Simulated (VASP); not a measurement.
OSZICAR of a VASP run on Al₂CdS₄ (sg82):

OSZICAR:
```
       N       E                     dE             d eps       ncg     rms          rms(c)
DAV:   1     0.212566464517E+03    0.21257E+03   -0.16384E+04  1050   0.119E+03
DAV:   2    -0.198173895611E+02   -0.23238E+03   -0.22908E+03  1312   0.265E+02
DAV:   3    -0.350511610214E+02   -0.15234E+02   -0.15207E+02  1242   0.729E+01
DAV:   4    -0.352865766732E+02   -0.23542E+00   -0.23519E+00  1380   0.960E+00
DAV:   5    -0.352915458250E+02   -0.49692E-02   -0.49677E-02  1339   0.137E+00    0.127E+01
DAV:   6    -0.337449420245E+02    0.15466E+01   -0.34107E+00  1469   0.227E+01    0.992E+00
DAV:   7    -0.336541638502E+02    0.90778E-01   -0.19677E+00  1376   0.781E+00    0.462E+00
DAV:   8    -0.336455858093E+02    0.85780E-02   -0.35333E-01  1224   0.608E+00    0.118E+00
DAV:   9    -0.336385214015E+02    0.70644E-02   -0.65055E-02  1267   0.304E+00    0.295E-01
DAV:  10    -0.336382593605E+02    0.26204E-03   -0.43663E-03  1313   0.513E-01    0.166E-01
DAV:  11    -0.336382441436E+02    0.15217E-04   -0.74989E-04  1346   0.191E-01    0.773E-02
DAV:  12    -0.336382465390E+02   -0.23954E-05   -0.88491E-05  1283   0.723E-02    0.338E-02
DAV:  13    -0.336382597022E+02   -0.13163E-04   -0.54685E-05  1266   0.484E-02    0.183E-02
DAV:  14    -0.336382572001E+02    0.25020E-05   -0.98074E-06  1323   0.289E-02    0.119E-02
DAV:  15    -0.336382577828E+02   -0.58262E-06   -0.50309E-06  1115   0.111E-02
   1 F= -.33638258E+02 E0= -.33638258E+02  d E =-.336383E+02
       N       E                     dE             d eps       ncg     rms          rms(c)
DAV:   1    -0.336394450337E+02   -0.11878E-02   -0.46076E-02  1064   0.131E+00    0.151E-01
DAV:   2    -0.336391185563E+02    0.32648E-03   -0.10259E-03  1406   0.265E-01    0.771E-02
DAV:   3    -0.336389571612E+02    0.16140E-03   -0.21209E-04  1305   0.102E-01    0.349E-02
DAV:   4    -0.336389433338E+02    0.13827E-04   -0.49582E-05  1355   0.498E-02    0.135E-02
DAV:   5    -0.336389433559E+02   -0.22120E-07   -0.30138E-06  1097   0.134E-02
   2 F= -.33638943E+02 E0= -.33638943E+02  d E =-.685573E-03
       N       E                     dE             d eps       ncg     rms          rms(c)
DAV:   1    -0.336447815678E+02   -0.58382E-02   -0.41761E-01  1052   0.393E+00    0.455E-01
DAV:   2    -0.336418356723E+02    0.29459E-02   -0.93104E-03  1406   0.777E-01    0.232E-01
DAV:   3    -0.336403736382E+02    0.14620E-02   -0.18973E-03  1305   0.299E-01    0.105E-01
DAV:   4    -0.336402420400E+02    0.13160E-03   -0.44050E-04  1339   0.148E-01    0.407E-02
DAV:   5    -0.336402413821E+02    0.65793E-06   -0.28131E-05  1347   0.391E-02    0.219E-02
DAV:   6    -0.336402428526E+02   -0.14705E-05   -0.48941E-06  1210   0.158E-02    0.386E-03
DAV:   7    -0.336402429311E+02   -0.78550E-07   -0.69979E-07   704   0.551E-03
   3 F= -.33640243E+02 E0= -.33640243E+02  d E =-.198515E-02
       N       E                     dE             d eps       ncg     rms          rms(c)
DAV:   1    -0.336579408994E+02   -0.17698E-01   -0.16916E+00  1052   0.791E+00    0.919E-01
DAV:   2    -0.336459955076E+02    0.11945E-01   -0.37789E-02  1414   0.153E+00    0.465E-01
DAV:   3    -0.336400671925E+02    0.59283E-02   -0.76143E-03  1290   0.581E-01    0.209E-01
DAV:   4    -0.336395309593E+02    0.53623E-03   -0.17321E-03  1339   0.292E-01    0.826E-02
DAV:   5    -0.336395271734E+02    0.37858E-05   -0.11117E-04  1339   0.776E-02    0.447E-02
DAV:   6    -0.336395319721E+02   -0.47987E-05   -0.18898E-05  1307   0.304E-02    0.778E-03
DAV:   7    -0.336395322429E+02   -0.27071E-06   -0.27436E-06  1033   0.105E-02
   4 F= -.33639532E+02 E0= -.33639532E+02  d E =-.127446E-02
       N       E                     dE             d eps       ncg     rms          rms(c)
DAV:   1    -0.336484477626E+02   -0.89158E-02   -0.71891E-01  1050   0.516E+00    0.602E-01
DAV:   2    -0.336432553967E+02    0.51924E-02   -0.16173E-02  1414   0.105E+00    0.305E-01
DAV:   3    -0.336407360242E+02    0.25194E-02   -0.32274E-03  1305   0.397E-01    0.139E-01
DAV:   4    -0.336404860748E+02    0.24995E-03   -0.76965E-04  1331   0.200E-01    0.519E-02
DAV:   5    -0.336404833184E+02    0.27564E-05   -0.52334E-05  1355   0.549E-02    0.283E-02
DAV:   6    -0.336404839625E+02   -0.64409E-06   -0.81997E-06  1315   0.207E-02
   5 F= -.33640484E+02 E0= -.33640484E+02  d E =-.222618E-02
       N       E                     dE             d eps       ncg     rms          rms(c)
DAV:   1    -0.336441206215E+02   -0.36373E-02   -0.14732E-01  1083   0.281E+00    0.481E-01
DAV:   2    -0.336412206439E+02    0.29000E-02   -0.10809E-02  1342   0.106E+00    0.186E-01
DAV:   3    -0.336407259646E+02    0.49468E-03   -0.12903E-03  1249   0.243E-01    0.135E-01
DAV:   4    -0.336406244024E+02    0.10156E-03   -0.16415E-04  1382   0.923E-02    0.326E-02
DAV:   5    -0.336406113801E+02    0.13022E-04   -0.32494E-05  1306   0.557E-02    0.201E-02
DAV:   6    -0.336406102595E+02    0.11206E-05   -0.50138E-06  1201   0.169E-02    0.565E-03
DAV:   7    -0.336406101724E+02    0.87111E-07   -0.33837E-07   610   0.501E-03
   6 F= -.33640610E+02 E0= -.33640610E+02  d E =-.126210E-03
       N       E                     dE             d eps       ncg     rms          rms(c)
DAV:   1    -0.336413059200E+02   -0.69566E-03   -0.24905E-02  1092   0.115E+00    0.197E-01
DAV:   2    -0.336408109142E+02    0.49501E-03   -0.18237E-03  1327   0.438E-01    0.757E-02
DAV:   3    -0.336407296231E+02    0.81291E-04   -0.22079E-04  1255   0.101E-01    0.549E-02
DAV:   4    -0.336407177603E+02    0.11863E-04   -0.27757E-05  1375   0.388E-02    0.133E-02
DAV:   5    -0.336407174190E+02    0.34131E-06   -0.57423E-06  1174   0.237E-02
   7 F= -.33640717E+02 E0= -.33640717E+02  d E =-.233456E-03
```

**Question.** Which electronic solver shows in the log?

**Answer.** It is blocked Davidson (ALGO = Normal, or the opening steps of other solvers). The INCAR had ALGO = Normal.

**Question.** Can the final energy be trusted as converged?

**Answer.** Self-consistency was reached. It stopped with EDIFF = 1E-6, NELM = 100, NSW = 60 and EDIFFG = -0.02 after 7 ionic steps (PBEsol GGA, plane waves, VASP's PBE PAW potentials (set 64)).

The compound is Al2CdS4 in the sg82 structure. This run relaxes it. Symmetry was kept, so distortions that lower it aren't found. The start is the result of an earlier pass.
